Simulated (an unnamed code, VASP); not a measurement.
# Cross-check of MgSe (MgSe (001), 5 units) between VASP and the unnamed code, part 2 of 2

One calculation is typed for both programs; each brings its own data sets and cutoff. How far apart do they land?  The structure shown is the end of the VASP relaxation below.

VASP 6.6.1 and the unnamed code.

So far: The starting structure; VASP: relaxation, PBE; the unnamed code: single point, PBE; Comparison.

## (5) VASP: band structure, PBE

Level of this step: PBE; plane waves and PAW (Mg, Se) (VASP).

The same path points are solved in both programs, so levels can be compared one by one.

Input file INCAR:

```
SYSTEM = MgSe
PREC = Normal
ENCUT = 300
EDIFF = 1E-06
NELM = 120
ISMEAR = 0
SIGMA = 0.05
LREAL = .FALSE.
ALGO = Fast
GGA = PE
NBANDS = 44
LORBIT = 11
LWAVE = .FALSE.
LCHARG = .TRUE.
IDIPOL = 3
LDIPOL = .TRUE.
DIPOL = 0.5 0.5 0.5
LVHAR = .TRUE.
LVACPOTAV = .TRUE.
LELF = .TRUE.
NEDOS = 1500
```

Input file POSCAR:

```
MgSe
1.0
    3.8608030300      0.0000000000      0.0000000000
    0.0000000000      3.8608030300      0.0000000000
    0.0000000000      0.0000000000     28.9200000000
Mg Se
5 5
Direct
    0.5000000000      0.5000000000      0.3146194104
    0.0000000000      0.0000000000      0.4016961385
    0.5000000000      0.5000000000      0.5000000000
    0.0000000000      0.0000000000      0.5983038615
    0.5000000000      0.5000000000      0.6853805896
    0.0000000000      0.0000000000      0.3055329535
    0.5000000000      0.5000000000      0.4055938949
    0.0000000000      0.0000000000      0.5000000000
    0.5000000000      0.5000000000      0.5944061051
    0.0000000000      0.0000000000      0.6944670465
```

Input file KPOINTS:

```
Automatic mesh
0
Gamma
8 8 1
0 0 0
```

Input file KPOINTS_OPT:

```
Line mode
14
Line-mode
Reciprocal
  0.50000000   0.50000000   0.00000000 M
  0.00000000   0.00000000   0.00000000 GAMMA

  0.00000000   0.00000000   0.00000000 GAMMA
  0.00000000   0.50000000   0.00000000 X

  0.00000000   0.50000000   0.00000000 X
  0.50000000   0.50000000   0.00000000 M
```

PAW data sets: Mg and Se (PBE family, release 64).

Run with:

```sh
mpirun -np 4 vasp_std
```

Numbers of over 12 decimals in the logs are rounded to 6 here.

The program printed:

```text
[banner, memory and clock lines left out]
running    4 mpi-ranks, on    1 nodes
[...]
LDA part: xc-table for (Slater+PW92), standard interpolation
 POSCAR, INCAR and KPOINTS ok, starting setup
[...]
entering main loop
       N       E                     dE             d eps       ncg     rms          rms(c)
DAV:   1     0.166860626308E+03    0.16686E+03   -0.95700E+03  1320   0.440E+02
DAV:   2    -0.159227403190E+02   -0.18278E+03   -0.17318E+03  1844   0.112E+02
DAV:   3    -0.381488473962E+02   -0.22226E+02   -0.21999E+02  1616   0.398E+01
DAV:   4    -0.386979219223E+02   -0.54907E+00   -0.54854E+00  1768   0.744E+00
[...]
RMM:  20    -0.368778196400E+02   -0.56187E-05   -0.10430E-07  1295   0.762E-04    0.358E-04
RMM:  21    -0.368778218327E+02   -0.21926E-05   -0.30618E-08  1190   0.567E-04    0.112E-04
RMM:  22    -0.368778223411E+02   -0.50847E-06   -0.10127E-08  1120   0.504E-04
|                                                                             |
[...]
1 F= -.36877822E+02 E0= -.36877822E+02  d E =-.199890E-10
 Start KPOINTS_OPT (optional k-point list driver)
k-point batch [1-15\42]
       N       E                     dE             ncg
DAV:   1    -0.596829304930E+03   -0.83926E+04     1320
DAV:   2    -0.309882832560E+04   -0.25020E+04     1776
DAV:   3    -0.340962361043E+04   -0.31080E+03     1672
DAV:   4    -0.341722484648E+04   -0.76012E+01     1664
DAV:   5    -0.341734662059E+04   -0.12177E+00     1648
DAV:   6    -0.341734938173E+04   -0.27611E-02     1688
DAV:   7    -0.341734948171E+04   -0.99982E-04     1736
DAV:   8    -0.341734948480E+04   -0.30866E-05     1448
DAV:   9    -0.341734948501E+04   -0.20490E-06     1088
[...]
k-point batch [31-42\42]
       N       E                     dE             ncg
DAV:   1     0.168708899209E+04   -0.11940E+05     1056
DAV:   2    -0.276904857568E+03   -0.19640E+04     1416
DAV:   3    -0.508469622792E+03   -0.23156E+03     1280
DAV:   4    -0.514265854799E+03   -0.57962E+01     1376
DAV:   5    -0.514357192194E+03   -0.91337E-01     1360
DAV:   6    -0.514359243610E+03   -0.20514E-02     1372
DAV:   7    -0.514359312345E+03   -0.68735E-04     1348
DAV:   8    -0.514359315456E+03   -0.31113E-05     1328
DAV:   9    -0.514359315594E+03   -0.13764E-06      924
```

Parts of OUTCAR (step 5):

```text
  Total       -1.0354664     -1.0354664      0.2164339      0.0000000     -0.0000000      0.0000000
  in kB       -3.8485134     -3.8485134      0.8044190      0.0000000     -0.0000000      0.0000000
  external PRESSURE =      -2.2975359 kB  Pullay stress =       0.0000000 kB

 POSITION                                       TOTAL-FORCE (eV/Angst)
 -----------------------------------------------------------------------------------
      1.93040      1.93040      9.09879         0.000000      0.000000     -0.011856
      0.00000      0.00000     11.61705         0.000000      0.000000     -0.006814
      1.93040      1.93040     14.46000         0.000000      0.000000     -0.000000
      0.00000      0.00000     17.30295         0.000000      0.000000      0.006814
      1.93040      1.93040     19.82121         0.000000      0.000000      0.011856
      0.00000      0.00000      8.83601         0.000000     -0.000000     -0.010289
      1.93040      1.93040     11.72978         0.000000      0.000000      0.007123
      0.00000      0.00000     14.46000         0.000000      0.000000     -0.000000
      1.93040      1.93040     17.19022         0.000000      0.000000     -0.007123
      0.00000      0.00000     20.08399         0.000000      0.000000      0.010289
 -----------------------------------------------------------------------------------
    total drift:                               -0.000000     -0.000000     -0.000000

  FREE ENERGIE OF THE ION-ELECTRON SYSTEM (eV)
  ---------------------------------------------------
  free  energy   TOTEN  =       -36.8778223411 eV

  energy  without entropy=      -36.8778223411  energy(sigma->0) =      -36.87782234

[... 1 part as in an earlier step ...]

[... 2 further parts left out ...]
[key lines of the parts left out:]
E-fermi :  -1.1423
```

## (6) the unnamed code: band structure, PBE

The same cell, functional, mesh and smearing now go to the unnamed code, which takes its cutoff from its data sets.

Input file input.yaml:

```yaml
crystal:
  lattice:
    - [3.86080303, 0.0, 0.0]
    - [0.0, 3.86080303, 0.0]
    - [0.0, 0.0, 28.92]
  atoms:
    - { symbol: Mg, position: [0.5, 0.5, 0.3146194104] }
    - { symbol: Mg, position: [0.0, 0.0, 0.4016961385] }
    - { symbol: Mg, position: [0.5, 0.5, 0.5] }
    - { symbol: Mg, position: [0.0, 0.0, 0.5983038615] }
    - { symbol: Mg, position: [0.5, 0.5, 0.6853805896] }
    - { symbol: Se, position: [0.0, 0.0, 0.3055329535] }
    - { symbol: Se, position: [0.5, 0.5, 0.4055938949] }
    - { symbol: Se, position: [0.0, 0.0, 0.5] }
    - { symbol: Se, position: [0.5, 0.5, 0.5944061051] }
    - { symbol: Se, position: [0.0, 0.0, 0.6944670465] }
hamiltonian:
  xc: pbe
  pseudopotentials: { kind: paw }
kpoints:
  mp_grid: { grid: [8, 8, 1] }
  band_path:
    path:
      - [0.5, 0.5, 0.0]
      - [0.46154, 0.46154, 0.0]
      - [0.42308, 0.42308, 0.0]
      - [0.34615, 0.34615, 0.0]
      - [0.30769, 0.30769, 0.0]
      - [0.23077, 0.23077, 0.0]
      - [0.19231, 0.19231, 0.0]
      - [0.15385, 0.15385, 0.0]
      - [0.07692, 0.07692, 0.0]
      - [0.03846, 0.03846, 0.0]
      - [0.0, 0.0, 0.0]
      - [0.0, 0.03846, 0.0]
      - [0.0, 0.07692, 0.0]
      - [0.0, 0.15385, 0.0]
      - [0.0, 0.19231, 0.0]
      - [0.0, 0.26923, 0.0]
      - [0.0, 0.30769, 0.0]
      - [0.0, 0.38462, 0.0]
      - [0.0, 0.42308, 0.0]
      - [0.0, 0.46154, 0.0]
      - [0.0, 0.5, 0.0]
      - [0.03846, 0.5, 0.0]
      - [0.11538, 0.5, 0.0]
      - [0.15385, 0.5, 0.0]
      - [0.19231, 0.5, 0.0]
      - [0.26923, 0.5, 0.0]
      - [0.30769, 0.5, 0.0]
      - [0.38462, 0.5, 0.0]
      - [0.42308, 0.5, 0.0]
      - [0.5, 0.5, 0.0]
    npoints: 1
scf:
  occupations: { method: gaussian, width: 0.05 }
  n_extra_bands: 11
efield:
  axis: 3
  dipole_correction: true
  ramp_width: 0.04
output:
  forces: true
  eigenvalues: true
  write_density: true
  write_potential: true
  elf: true
  volumetric_format: npy
```

Run with:

```sh
dft run input.yaml --threads 4 --pin off --max-ram 9216MiB --backend cpu --events-out ev --progress --plain --runs-dir out
```

The program printed:

```text
[...]
Crystal: 10 atoms, lattice volume = 431.076 Å³
Basis set: ecut = 420 eV, 8497 PW (Γ), exchange–correlation on 54×54×400 points (8 copies of the dense FFT grid, shifted against one another)
Bands: 76, of which v1, the nominal top of the filled ones, is band 65 counted from 1 (64 counted from 0)
Symmetry: 8 space group operations
k-points: 15 of 64
[...]
k-point 0: bands = [... 61 lower, 0.4343, 0.4402, 0.7658, 0.7658, 2.9479, 3.2523, 3.4394, 4.2211, ... 7 higher]
  k-point 1: bands = [... 61 lower, 0.4082, 0.4700, 0.6853, 0.7722, 3.4772, 3.8575, 3.8695, 4.5242, ... 7 higher]
  k-point 2: bands = [... 61 lower, 0.3957, 0.4032, 0.5486, 0.7596, 4.1885, 4.4450, 4.6633, 4.9828, ... 7 higher]
  k-point 14: bands = [... 61 lower, -1.1207, -1.0947, -0.3035, -0.1315, 2.6116, 3.0120, 3.2865, 4.3077, ... 7 higher]
[key lines of the parts left out:]
SCF converged after 7 iterations
Free energy (F): -36976.247922 eV
Fermi energy:    1.692848 eV
Dipole field:    D = 0.000153 V/Å  (p = 0.000364 e·Å, saw-weighted, corrected)
Work function:   Φ+ = 4.4206 eV   Φ− = 4.4251 eV
```

It took 13 s on 4 threads of Intel Xeon Platinum 8559C (Emerald Rapids), shared host; peak memory 1.5 GiB.

## (7) Side by side

The two programs side by side:

| quantity | unnamed code | VASP | difference |
| --- | --- | --- | --- |
| gap over the path points (eV) | 1.838 | 1.812 | +0.026 |

Levels at points of the path, from each program's valence-band top (eV; 4 filled, then empty):

| k (reciprocal lattice) | unnamed code | VASP |
| --- | --- | --- |
| 0.500 0.500 0.000 | -1.89 -1.87 -1.08 -0.91 1.84 2.24 2.51 | -1.90 -1.88 -1.08 -0.91 1.81 2.21 2.49 |
| 0.462 0.462 0.000 | -1.87 -1.75 -1.03 -0.92 1.93 2.29 2.56 | -1.88 -1.76 -1.04 -0.93 1.90 2.26 2.54 |
| 0.423 0.423 0.000 | -1.81 -1.53 -0.94 -0.94 2.18 2.46 2.71 | -1.82 -1.53 -0.95 -0.94 2.16 2.43 2.69 |
| 0.346 0.346 0.000 | -1.28 -1.16 -0.82 -0.75 2.95 3.19 3.45 | -1.28 -1.17 -0.83 -0.75 2.93 3.16 3.43 |
| 0.308 0.308 0.000 | -1.17 -0.95 -0.71 -0.61 3.41 3.69 3.98 | -1.17 -0.96 -0.71 -0.62 3.39 3.67 3.97 |
| 0.231 0.231 0.000 | -1.01 -0.59 -0.46 -0.35 4.28 4.39 4.70 | -1.01 -0.59 -0.46 -0.35 4.26 4.38 4.68 |
| 0.192 0.192 0.000 | -0.78 -0.61 -0.29 -0.23 4.25 4.30 4.38 | -0.78 -0.61 -0.29 -0.23 4.24 4.29 4.36 |
| 0.154 0.154 0.000 | -0.68 -0.55 -0.18 -0.13 3.75 3.94 3.99 | -0.69 -0.55 -0.18 -0.13 3.73 3.93 3.98 |
| 0.077 0.077 0.000 | -0.52 -0.23 -0.17 -0.02 2.68 3.02 3.07 | -0.53 -0.23 -0.17 -0.02 2.66 3.00 3.05 |
| 0.038 0.038 0.000 | -0.39 -0.12 -0.12 -0.05 2.32 2.63 2.77 | -0.39 -0.12 -0.12 -0.05 2.30 2.61 2.75 |

At this near-relaxed geometry the largest component of a force difference is 6 meV/Å. Among the levels compared (up to four filled and three empty ones at each point), filled levels agree within 8 meV and empty ones within 28 meV.

## (8) Results

| Property | Result |
| --- | --- |
| difference in gap on the k mesh (single point, PBE) | 0.026 eV |
| difference in gap over the path points (band structure, PBE) | 0.026 eV |

**Reading.** The difference in gap over the path points is 0.026 eV (band structure, PBE), within the 0.08 eV picked in this series as the mark of a large difference. Differences of this kind measure data sets and numerical settings, not the functional's error against experiment.

[Lines on the potential files, build, host, timing and source positions are cut from VASP's logs without a mark.]

[Logs are printed without paths, hosts, clocks, repeated set-up lines and the standing remarks that a program may print on its own settings, such as how far it seeks lower states.]

[Hosts, paths, dates, database ids (printed as entryN), source tags and the programs' standing remarks are cut or masked in the printed files.]
